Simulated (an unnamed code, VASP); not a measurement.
# Cross-check of Y2C between VASP and the unnamed code

Wanted: the spread between two codes on one cell, functional and k mesh. The structure shown is the end of the unnamed-code relaxation below.

Main program and level: unnamed code; plane waves, with VASP 6.6.1 beside it; PBE.

## 1. Set-up

The cell holds 3 atoms: 1 C and 2 Y. Cell: a = 3.549 Å, b = 3.549 Å, c = 28.600 Å, α = 90.0°, β = 90.0°, γ = 120.0°. Vacuum lies along c.

Coordinates:

```
C Y
1.0
     3.54867    0.00000    0.00000
    -1.77434    3.07324    0.00000
     0.00000    0.00000   28.60000
C Y
1 2
Direct
  0.00000 0.00000 0.34965
  0.33333 0.66667 0.39687
  0.66667 0.33333 0.30243
```

## 2. The unnamed code: relaxation, PBE

The unnamed code runs on its default PAW (the set named soft_2) files.

This run makes the geometry at which the two programs are then compared.

Contents of input.yaml:

```yaml
crystal:
  lattice:
    - [3.5503956222, 0.0, 0.0]
    - [-1.7751978111, 3.0747328024, 0.0]
    - [0.0, 0.0, 28.6]
  atoms:
    - { symbol: C, position: [0.0, 0.0, 0.3496503497] }
    - { symbol: "Y", position: [0.3333333333, 0.6666666667, 0.3968580174] }
    - { symbol: "Y", position: [0.6666666667, 0.3333333333, 0.3024426819] }
  periodic: [true, true, false]
kpoints:
  mp_grid: { grid: [18, 18, 1] }
hamiltonian:
  xc: pbe
scf:
  occupations: { method: methfessel_paxton, width: 0.15 }
output:
  forces: true
  stress: true
  eigenvalues: true
  write_density: true
  write_potential: true
  elf: true
  volumetric_format: npy
relax:
  adjacent_minimum: "off"
  f_tol: 0.001
  max_steps: 60
  cell: { stress_2d_tol: 0.002 }
```

Launch:

```console
$ dft run input.yaml --threads 8 --pin off --max-ram 14336MiB --backend cpu --events-out ev --progress --plain --runs-dir out
```

Numbers of over 12 decimals in the logs are rounded to 6 here.

What it wrote:

```text
Engine: dft, aarch64-unknown-linux-gnu
Pseudopotentials: kind: paw
Pseudopotential: C, paw, valence charge 4, recommended cutoff 420 eV (normal), C.paw
Pseudopotential: Y, paw, valence charge 11, recommended cutoff 420 eV (normal), Y.paw
Functional definition: PBE
  parameter kappa = 0.804
  parameter beta = 0.066725
  exchange = pbe_x(kappa = kappa, mu = beta*pi^2/3)
  correlation = pbe_c(beta = beta)
Crystal: 3 atoms, lattice volume = 312.212 Å³
Basis set: ecut = 420 eV, 6029 PW (Γ), exchange–correlation on 48×48×384 points (8 copies of the dense FFT grid, shifted against one another)
Bands: 17, of which v1, the nominal top of the filled ones, is band 13 counted from 1 (12 counted from 0)
Symmetry: 12 space group operations
Space group: P-3m1 (ITA 164), of the structure as read, at distance tolerance 6.8e-5 Å
k-points: 37 of 324
Non-local potential: C, projectors of the file, l = 0: 2, l = 1: 2, l = 2: 1
Non-local potential: Y, projectors of the file, l = 0: 3, l = 1: 2, l = 2: 2, l = 3: 1
PAW form: soft (Blöchl's): semilocal exchange-correlation on the pseudo side does not see the compensation charge
PAW one-centre angular grid: C, 110 points (default); XC on 64 Gauss nodes
PAW one-centre angular grid: Y, 590 points (default); XC on 64 Gauss nodes
Initial density: superposition of atomic densities (neutral atoms: chi_scale 0, normalization atom), corrected by the library's trained network
Initial wavefunctions: pseudopotential atomic-orbital guess
Functional: x = pbe(κ = 0.804, μ = 0.219515), c = pbe(β = 0.066725)
SCF iter   1: F=—  HF=-7948.126186 eV  |F-HF|=—  |Δ(HF+E_count)|=         —  Δρ=2.45e-3  dr2=6.16e-2  ethr=1.77e-3  ⟨swp⟩=8.9  Hψ=4507  notcnv=0
preconditioner: auto → LDOS  [metal: Δε(μ)=0.085 eV  Ē_g=4.522 eV  σ=0.150 eV  W_gap=0.46  n_scr=16 (ndim 8)  ℏωp=6.6 eV  f_vac=0.703  D(μ)=2.87/eV (n_scr^D=10)  β→1.0]
SCF iter   2: F=—  HF=-7948.122586 eV  |F-HF|=—  |Δ(HF+E_count)|=   3.60e-3  S|Δr|=    0.00e0  Δρ=1.82e-3  dr2=1.79e-2  ethr=2.37e-4  ⟨swp⟩=3.5  Hψ=1521  notcnv=0
SCF iter   3: F=—  HF=-7948.119599 eV  |F-HF|=—  |Δ(HF+E_count)|=   2.99e-3  S|Δr|=    0.00e0  Δρ=3.07e-4  dr2=1.11e-3  ethr=6.88e-5  ⟨swp⟩=2.9  Hψ=1128  notcnv=0
SCF iter   4: F=—  HF=-7948.119756 eV  |F-HF|=—  |Δ(HF+E_count)|=   1.58e-4  S|Δr|=    0.00e0  Δρ=9.31e-5  dr2=1.01e-4  ethr=4.29e-6  ⟨swp⟩=3.1  Hψ=1214  notcnv=0
SCF iter   5: F=—  HF=-7948.119786 eV  |F-HF|=—  |Δ(HF+E_count)|=   3.01e-5  S|Δr|=    0.00e0  Δρ=3.66e-5  dr2=6.48e-6  ethr=3.87e-7  ⟨swp⟩=3.0  Hψ=1246  notcnv=0
SCF iter   6: F=—  HF=-7948.119906 eV  |F-HF|=—  |Δ(HF+E_count)|=   1.20e-4  S|Δr|=    0.00e0  Δρ=1.59e-5  dr2=1.15e-6  ethr=2.49e-8  ⟨swp⟩=3.2  Hψ=1363  notcnv=0
iter 7 did not close the SCF: its close was put off until two iterations running show no level that it waits for move by more than its bar (scf_convergence_deferred on its scf_iter line)
SCF iter   7: F=-7948.119906 eV  HF=-7948.119906 eV  |F-HF|=7.18e-8  |Δ(HF+E_count)|=   1.20e-7  S|Δr|=    0.00e0  Δρ=3.05e-6  dr2=3.70e-8  ethr=3.85e-10  ⟨swp⟩=16.1  Hψ=7391  notcnv=0
SCF iter   8: F=-7948.119907 eV  HF=-7948.119907 eV  |F-HF|=1.01e-8  |Δ(HF+E_count)|=   7.38e-8  S|Δr|=    0.00e0  Δρ=8.53e-7  dr2=3.04e-9  ethr=1.42e-10  ⟨swp⟩=9.8  Hψ=5035  notcnv=0
SCF 1 converged in 8 iterations: F = -7948.119907 eV  dr2 = 3.04e-9
  greatest PAW one-centre occupation: 0.993 electrons in one spin orbital (limit 2), on the Y atom at site 2 (counted from 0), in its partial waves of l = 0
relax step   1: F+E_penalty+E_count = -7948.11990651 eV  Δ(F+E_penalty+E_count) = +0.000e0 eV  max|allowed force component| = 3.454e-3 eV/Å  Δτ_max = 0.0000 Å  P = -0.055 N/m  Ω = 312.212 Å³  fix = [c, alpha, beta]  reactions: c -0.000 N/m  (8 SCF iters, dr2 threshold 1.00e-7 eV, accepted)
[...]
relax step   3: F+E_penalty+E_count = -7948.11995379 eV  Δ(F+E_penalty+E_count) = +9.165e-7 eV  max|allowed force component| = 5.675e-3 eV/Å  Δτ_max = 0.0006 Å  P = -0.001 N/m  Ω = 311.869 Å³  energy of the carried Pulay correction = +3.279e-5 eV  fix = [c, alpha, beta]  (6 SCF iters, dr2 threshold 4.96e-10 eV, rejected (line search))
[...]
relax step   4: F+E_penalty+E_count = -7948.11995257 eV  Δ(F+E_penalty+E_count) = +2.127e-6 eV  max|allowed force component| = 2.784e-5 eV/Å  Δτ_max = 0.0002 Å  P = +0.000 N/m  Ω = 311.910 Å³  energy of the carried Pulay correction = +2.891e-5 eV  fix = [c, alpha, beta]  reactions: c +0.000 N/m  (9 SCF iters, accepted)
[...]
relax step   5: F+E_penalty+E_count = -7948.11993092 eV  Δ(F+E_penalty+E_count) = +2.165e-5 eV  max|allowed force component| = 2.852e-5 eV/Å  Δτ_max = 0.0000 Å  P = -0.000 N/m  Ω = 311.910 Å³  fix = [c, alpha, beta]  reactions: c -0.000 N/m  stress off target by 4.22e-5 N/m on what of the cell is left free  SCF on the basis re-selected at this cell (its energy is not comparable with the rows above)  (7 SCF iters)
basis re-selected at this cell: Δ(F+E_penalty+E_count) = +2.165e-5 eV, ΔP = -0.000 N/m vs the last step (what re-selecting the basis moved, of the pressure what is left beyond the Pulay correction that the steps carried, after the strain that the cell walked since its last selection, with what the two solves' SCF thresholds leave and, on support functions, any second-order correction that the steps lacked; it is no m [...]
SCF converged after 7 iterations
Stability not checked: this state was not tested for a lower state beside it, because cold or Methfessel-Paxton smearing, or corrected tetrahedra, fill the levels in a way that the test cannot read (fill_not_monotonic; see scf.lower_state_search)
Free energy (F): -7948.119931 eV
Harris-Foulkes:  -7948.119931 eV  (|F-HF|=4.09e-11)
Internal energy: -7948.122508 eV  (E = F + TS)
E sigma→0 (E₀):  -7948.120575 eV
Entropy (-TS):   0.002577 eV (0.859 meV/atom)
Fermi energy:    -3.866083 eV
--- Per-component energies (eV) ---
  E_band       = -569.382407
  E_kinetic    = 698.756973
  E_local      = -32596.260506  (includes V_loc(G=0)·N_el)
  E_nonlocal   = 126.977030
  E_hartree    = 15885.773688
  E_xc         = -394.947357
  E_vxc        = -458.034121  (∫ρ·V_xc dr)
  E_paw        = -5749.331731  (= ΣΔE_a)
  E_vpaw       = -112.369164  (= ΣTr[D̂ρ^β])
  E_aug_tail   = 0.000011  (compensation charges beyond the density's cutoff)
  E_ewald      = 14080.909383
  E_smearing   = 0.002577  (= −TS)
  E_closure    = -0.000000  (closes the sum)
  Σ components = -7948.119931   (vs F -7948.119931, Δ=0.00e0)
--- Forces (eV/Å), atoms counted from 1 ---
  atom   1  C      0.00000000     0.00000000     0.00000000
  atom   2  Y      0.00000000     0.00000000     0.00002852
  atom   3  Y      0.00000000    -0.00000000    -0.00002852
  max |Σ_I F_I| component: 9.25e-18 eV/Å
--- 2D stress c σ (N/m, compression-positive) ---
       -0.000042       0.000000       0.000000
        0.000000      -0.000042       0.000000
        0.000000       0.000000      -0.000000
  P = ½ c Tr σ = -0.0000 N/m
--- Band table (eV; the first three rows and the last of 37) ---
  k-point 0: bands = [... 9 lower, -7.8488, -5.4100, -5.4100, -4.9812, -4.1641, -2.5775, -1.8481, -1.8481]
  k-point 1: bands = [... 9 lower, -7.7814, -5.6187, -5.3965, -4.7922, -4.1546, -2.5423, -2.0178, -1.7919]
  k-point 2: bands = [... 9 lower, -7.5878, -5.9414, -5.3614, -4.5274, -4.1188, -2.5040, -2.3556, -1.6298]
  k-point 36: bands = [... 9 lower, -6.2700, -6.2700, -5.5515, -3.2557, -3.2557, -3.2032, -2.1503, -0.5561]
--- Relaxed structure (4 steps of the walk, 3 accepted, 1 SCFs on fresh bases) ---
  F+E_penalty+E_count = -7948.11993092 eV   max|allowed force component| = 2.852e-5 eV/Å   (the final SCF, on the basis selected at the relaxed cell)
  cell:  # Å, volume = 311.9098 Å³
    - [3.548675, 0, 0]
    - [-1.774337, 3.073242, 0]
    - [0, 0, 28.6]
  atoms:
    - { symbol: C, position: [0, 0, 0.349650] }
    - { symbol: Y, position: [0.333333, 0.666667, 0.396866] }
    - { symbol: Y, position: [0.666667, 0.333333, 0.302435] }
```

It took 9.9 s on 8 threads of Arm Neoverse V2, shared host; peak memory 0.81 GiB.

In the SCF lines HF is the Harris–Foulkes energy and dr2 the Hartree energy of the density residual, in eV; the loop may stop once dr2 is under the threshold and the program's other checks hold. Hψ counts applications of the Hamiltonian.

## 3. VASP: single point, PBE

The same cell, functional, mesh and smearing now go to VASP, with its own data sets.

Lines of VASP's logs that name or quote its potential files are left out.

Contents of INCAR:

```
SYSTEM = Y2C
PREC = Accurate
ENCUT = 520
EDIFF = 1E-06
NELM = 120
ISMEAR = 1
SIGMA = 0.15
LREAL = .FALSE.
ALGO = Normal
GGA = PE
NBANDS = 19
LASPH = .TRUE.
LORBIT = 11
LWAVE = .FALSE.
LCHARG = .FALSE.
ISIF = 2
LDIPOL = .TRUE.
IDIPOL = 3
DIPOL = 0.5 0.5 0.35
LVHAR = .TRUE.
GGA_COMPAT = .FALSE.
NELMDL = -8
KPAR = 2
```

Contents of POSCAR:

```
Y2C
1.0
    3.5486746656      0.0000000000      0.0000000000
   -1.7743373328      3.0732424102      0.0000000000
    0.0000000000      0.0000000000     28.6000000000
C Y
1 2
Direct
    0.0000000000      0.0000000000      0.3496503497
    0.3333333333      0.6666666667      0.3968657332
    0.6666666667      0.3333333333      0.3024349662
```

Contents of KPOINTS:

```
Automatic mesh
0
Gamma
18 18 1
0 0 0
```

Potentials, in the order of the species: C and Y_sv (PBE family, release 64).

Launch:

```console
$ mpirun -np 2 vasp_std
```

What it wrote:

```text
[banner, memory and clock lines left out]
running    2 mpi-ranks, on    1 nodes
 distrk:  each k-point on    1 cores,    2 groups
 distr:  one band on    1 cores,    1 groups

 POSCAR found type information on POSCAR C Y
 POSCAR found :  2 types and       3 ions
 LDA part: xc-table for (Slater+PW92), standard interpolation
 POSCAR, INCAR and KPOINTS ok, starting setup
 FFT: planning ... GRIDC
 FFT: planning ... GRID_SOFT
 FFT: planning ... GRID
 WAVECAR not read
 entering main loop
       N       E                     dE             d eps       ncg     rms          rms(c)
DAV:   1     0.133688738312E+03    0.13369E+03   -0.12071E+04  1838   0.104E+03
DAV:   2    -0.996110636105E+01   -0.14365E+03   -0.14143E+03  1904   0.237E+02
DAV:   3    -0.288552062318E+02   -0.18894E+02   -0.18717E+02  2285   0.592E+01
DAV:   4    -0.300860402724E+02   -0.12308E+01   -0.12204E+01  2034   0.161E+01
DAV:   5    -0.301289181012E+02   -0.42878E-01   -0.42852E-01  2206   0.273E+00
DAV:   6    -0.301295879005E+02   -0.66980E-03   -0.66973E-03  2112   0.352E-01
DAV:   7    -0.301296060865E+02   -0.18186E-04   -0.18185E-04  2134   0.580E-02
DAV:   8    -0.301296065175E+02   -0.43096E-06   -0.43062E-06  2225   0.856E-03    0.420E+01
DAV:   9    -0.222040915329E+02    0.79255E+01   -0.54995E+01  1695   0.287E+01    0.306E+01
DAV:  10    -0.219772414090E+02    0.22685E+00   -0.41872E+00  1695   0.893E+00    0.116E+01
DAV:  11    -0.219396864622E+02    0.37555E-01   -0.79337E-01  2254   0.343E+00    0.181E+00
DAV:  12    -0.219355843074E+02    0.41022E-02   -0.14260E-01  1840   0.173E+00    0.915E-01
DAV:  13    -0.219357380386E+02   -0.15373E-03   -0.99318E-03  1739   0.571E-01    0.266E-01
DAV:  14    -0.219364386192E+02   -0.70058E-03   -0.27202E-03  1863   0.400E-01    0.789E-02
[...]
DAV:  19    -0.219372028164E+02   -0.28750E-04   -0.19933E-05  1586   0.148E-02    0.985E-03
DAV:  20    -0.219372280676E+02   -0.25251E-04   -0.67677E-06  1446   0.907E-03    0.199E-03
DAV:  21    -0.219372444266E+02   -0.16359E-04   -0.18772E-06  1502   0.403E-03    0.206E-03
DAV:  22    -0.219372573359E+02   -0.12909E-04   -0.22260E-06  1395   0.248E-03    0.114E-03
DAV:  23    -0.219372641867E+02   -0.68508E-05   -0.39291E-07  1359   0.149E-03    0.450E-04
DAV:  24    -0.219372695185E+02   -0.53318E-05   -0.16949E-07  1260   0.110E-03    0.477E-04
DAV:  25    -0.219372723677E+02   -0.28492E-05   -0.89071E-08  1239   0.618E-04    0.262E-04
DAV:  26    -0.219372729834E+02   -0.61568E-06   -0.14782E-08  1057   0.352E-04
   1 F= -.21937273E+02 E0= -.21938126E+02  d E =0.255951E-02
```

Parts of OUTCAR (step 3):

```text
ion  position               nearest neighbor table
   1  0.000  0.000  0.350-   3 2.45   2 2.45   3 2.45   2 2.45   3 2.45   2 2.45
   2  0.333  0.667  0.397-   1 2.45   1 2.45   1 2.45   3 3.39   3 3.39   3 3.39
   3  0.667  0.333  0.302-   1 2.45   1 2.45   1 2.45   2 3.39   2 3.39   2 3.39

  LATTYP: Found a hexagonal cell.
 ALAT       =     3.5486746656
 C/A-ratio  =     8.0593468534

 Subroutine GETGRP returns: Found 12 space group operations
 (whereof  6 operations were pure point group operations)

The static configuration has the point symmetry C_3v.
 The point group associated with its full space group is D_3d.

 Found     37 irreducible k-points:

   k-points           NKPTS =     37   k-points in BZ     NKDIM =     37   number of bands    NBANDS=     19

   dimension x,y,z NGX =    28 NGY =   28 NGZ =  216
   dimension x,y,z NGXF=    56 NGYF=   56 NGZF=  432

   ENCUT  =  520.0 eV  38.22 Ry    6.18 a.u.   6.60  6.60 53.18*2*pi/ulx,y,z

   NELECT =      26.0000    total number of electrons

 k-points in reciprocal lattice and weights: Automatic mesh
   0.00000000  0.00000000  0.00000000       0.003
   0.05555556 -0.00000000  0.00000000       0.019
   0.11111111 -0.00000000  0.00000000       0.019
   0.16666667  0.00000000  0.00000000       0.019
   0.22222222 -0.00000000  0.00000000       0.019
   0.27777778 -0.00000000  0.00000000       0.019
   0.33333333 -0.00000000  0.00000000       0.019
   0.38888889 -0.00000000  0.00000000       0.019
   0.44444444 -0.00000000  0.00000000       0.019
[...]
0.33333333  0.27777778  0.00000000       0.037
   0.33333333  0.33333333  0.00000000       0.006

 dipolmoment           0.000000      0.000000      0.000000 electrons x Angstroem

 average (electrostatic) potential at core
       1 -55.7349       2 -42.4553       3 -42.4553

 E-fermi :  -2.1258

 k-point     1 :       0.0000    0.0000    0.0000
  band No.  band energies     occupation
    ...
     10      -6.1265      2.00000
     11      -3.6677      2.00000
     12      -3.6677      2.00000
     13      -3.2464      2.00000
     14      -2.4230      2.01696
     15      -0.8377     -0.00000
     16      -0.1089     -0.00000
     17      -0.1089     -0.00000
     18       1.2463      0.00000
     19       1.3376      0.00000

 k-point     2 :       0.0556   -0.0000    0.0000
  band No.  band energies     occupation
    ...
     10      -6.0587      2.00000
     11      -3.8796      2.00000
     12      -3.6542      2.00000
     13      -3.0545      2.00000
     14      -2.4136      2.02059
     15      -0.8026     -0.00000
     16      -0.2783     -0.00000
     17      -0.0527     -0.00000
     18       1.0657      0.00000
     19       1.3035      0.00000

 k-point     3 :       0.1111   -0.0000    0.0000
  band No.  band energies     occupation
    ...
     10      -5.8639      2.00000
     11      -4.2047      2.00000
     12      -3.6191      2.00000
     13      -2.7878      2.00000
     14      -2.3781      2.03871
     15      -0.7642     -0.00000
     16      -0.6157     -0.00000
     17       0.1092     -0.00000
     18       0.7270     -0.00000
     19       1.2742      0.00000

  Total       -0.0402671     -0.0402671     -0.0177629      0.0000000      0.0000000      0.0000000
  in kB       -0.2068387     -0.2068387     -0.0912422      0.0000000      0.0000000      0.0000000
  external PRESSURE =      -0.1683066 kB  Pullay stress =       0.0000000 kB

  energy-cutoff  :      520.00
  volume of cell :      311.91
      direct lattice vectors                 reciprocal lattice vectors
     3.548674666  0.000000000  0.000000000     0.281795345  0.162694618  0.000000000
    -1.774337333  3.073242410  0.000000000     0.000000000  0.325389236  0.000000000
     0.000000000  0.000000000 28.600000000     0.000000000  0.000000000  0.034965035

 POSITION                                       TOTAL-FORCE (eV/Angst)
 -----------------------------------------------------------------------------------
      0.00000      0.00000     10.00000        -0.000000      0.000000     -0.000000
     -0.00000      2.04883     11.35036         0.000000     -0.000000     -0.003739
      1.77434      1.02441      8.64964        -0.000000      0.000000      0.003739
 -----------------------------------------------------------------------------------
    total drift:                               -0.000000      0.000000      0.000001

  FREE ENERGIE OF THE ION-ELECTRON SYSTEM (eV)
  ---------------------------------------------------
  free  energy   TOTEN  =       -21.9372729834 eV

  energy  without entropy=      -21.9398324968  energy(sigma->0) =      -21.93812615

 vacuum level on the upper side and lower side of the slab         1.740         1.740

 total charge
# of ion       s       p       d       f       tot
--------------------------------------------------
    1        0.884   1.427   0.000   0.000   2.311
    2        2.238   6.331   1.104   0.040   9.713
    3        2.238   6.331   1.104   0.040   9.713
--------------------------------------------------
tot          5.361  14.088   2.207   0.081  21.736

[... 3 further parts left out ...]
```

The run ends at a pressure of -0.02 GPa, with forces up to 0.0037 eV/Å.

## 4. Comparison

Known differences besides the potentials themselves: the unnamed code cuts the interaction across the vacuum, VASP repeats the sheet with a dipole correction (LDIPOL); the cutoff is 420 eV in the unnamed code and 520 eV in VASP. Total energies have different zeros and are not compared.

The largest component of a force difference here is 4 meV/Å. Where the cell holds vacuum, a pressure given here is an average over it and none of the material.

## 5. What came out

```yaml
r_m_s_force_difference_single_point_pbe: 1.8 meV/Å
```

**Reading.** The r.m.s. force difference is 1.8 meV/Å (single point, PBE), within the 12 meV/Å picked in this series as the mark of a large difference. Such differences can come from data sets, numerical settings and the points named under the comparisons, not from the functional's error against experiment.

[Lines on the potential files, build, host, timing and source positions are cut from VASP's logs without a mark.]

[Logs are printed without paths, hosts, clocks, repeated set-up lines and the standing remarks that a program may print on its own settings, such as how far it seeks lower states.]

[Hosts, paths, dates, database ids (printed as entryN), source tags and the programs' standing remarks are cut or masked in the printed files.]

[VASP runs that did not converge can be left out without a line of their own.]
